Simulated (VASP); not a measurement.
OSZICAR of a VASP run on Ge (diamond):

**OSZICAR**
```
       N       E                     dE             d eps       ncg     rms          rms(c)
DAV:   1     0.155673326115E+03    0.15567E+03   -0.15046E+04  1340   0.441E+03
DAV:   2     0.802655847125E+01   -0.14765E+03   -0.14535E+03  1260   0.521E+02
DAV:   3    -0.950311855951E+01   -0.17530E+02   -0.17383E+02  1356   0.138E+02
DAV:   4    -0.100059969692E+02   -0.50288E+00   -0.50189E+00  1482   0.267E+01
DAV:   5    -0.100130106622E+02   -0.70137E-02   -0.70133E-02  1390   0.317E+00    0.463E+00
DAV:   6    -0.979672347174E+01    0.21629E+00   -0.87461E-02  1366   0.161E+00    0.266E+00
DAV:   7    -0.969439396730E+01    0.10233E+00   -0.15715E-01  1536   0.260E+00    0.174E-01
DAV:   8    -0.969507821501E+01   -0.68425E-03   -0.76268E-03  1368   0.682E-01    0.552E-02
DAV:   9    -0.969508047334E+01   -0.22583E-05   -0.26648E-04  1412   0.122E-01    0.343E-02
DAV:  10    -0.969507710740E+01    0.33659E-05   -0.16744E-05  1630   0.669E-02    0.550E-03
DAV:  11    -0.969507624825E+01    0.85915E-06   -0.15090E-06  1000   0.172E-02
   1 F= -.31096787E+01 E0= -.31095828E+01  d E =-.310968E+01
       N       E                     dE             d eps       ncg     rms          rms(c)
DAV:   1    -0.966004489099E+01    0.35032E-01   -0.51045E-01  1658   0.161E+01    0.119E+00
DAV:   2    -0.963078468865E+01    0.29260E-01   -0.39373E-02  1630   0.474E+00    0.576E-01
DAV:   3    -0.962159600558E+01    0.91887E-02   -0.13699E-02  1652   0.241E+00    0.153E-01
DAV:   4    -0.962092261315E+01    0.67339E-03   -0.17846E-03  1624   0.919E-01    0.327E-02
DAV:   5    -0.962090259676E+01    0.20016E-04   -0.16631E-04  1442   0.288E-01    0.262E-02
DAV:   6    -0.962090070921E+01    0.18875E-05   -0.12375E-05  1594   0.763E-02    0.164E-03
DAV:   7    -0.962090072799E+01   -0.18774E-07   -0.47318E-07   734   0.108E-02
   2 F= -.31083327E+01 E0= -.31082048E+01  d E =0.134599E-02
       N       E                     dE             d eps       ncg     rms          rms(c)
DAV:   1    -0.969870302681E+01   -0.77802E-01   -0.29274E-01  1658   0.125E+01    0.880E-01
DAV:   2    -0.968242613522E+01    0.16277E-01   -0.21556E-02  1622   0.342E+00    0.431E-01
DAV:   3    -0.967724174927E+01    0.51844E-02   -0.81152E-03  1644   0.184E+00    0.110E-01
DAV:   4    -0.967687294660E+01    0.36880E-03   -0.10844E-03  1622   0.727E-01    0.231E-02
DAV:   5    -0.967686155322E+01    0.11393E-04   -0.11479E-04  1456   0.243E-01    0.203E-02
DAV:   6    -0.967686015660E+01    0.13966E-05   -0.91222E-06  1612   0.661E-02    0.146E-03
DAV:   7    -0.967686016301E+01   -0.64074E-08   -0.34579E-07   690   0.928E-03
   3 F= -.31098415E+01 E0= -.31097371E+01  d E =-.162795E-03
```

Problem. Which electronic solver shows in the log?

Solution. It is blocked Davidson (ALGO = Normal, or the opening steps of other solvers). The INCAR had ALGO = Normal.

Problem. Can the final energy be trusted as converged?

Solution. The run converged. It stopped with EDIFF = 1E-6, NELM = 100, NSW = 40 and EDIFFG = -0.02 after 3 ionic steps (LDA (Ceperley-Alder, Perdew-Zunger), plane waves, VASP's LDA PAW potentials (set 64)).

The compound is Ge in the diamond structure. This run relaxes it under an external pressure of 30 GPa. Symmetry was kept, so distortions that lower it aren't found.
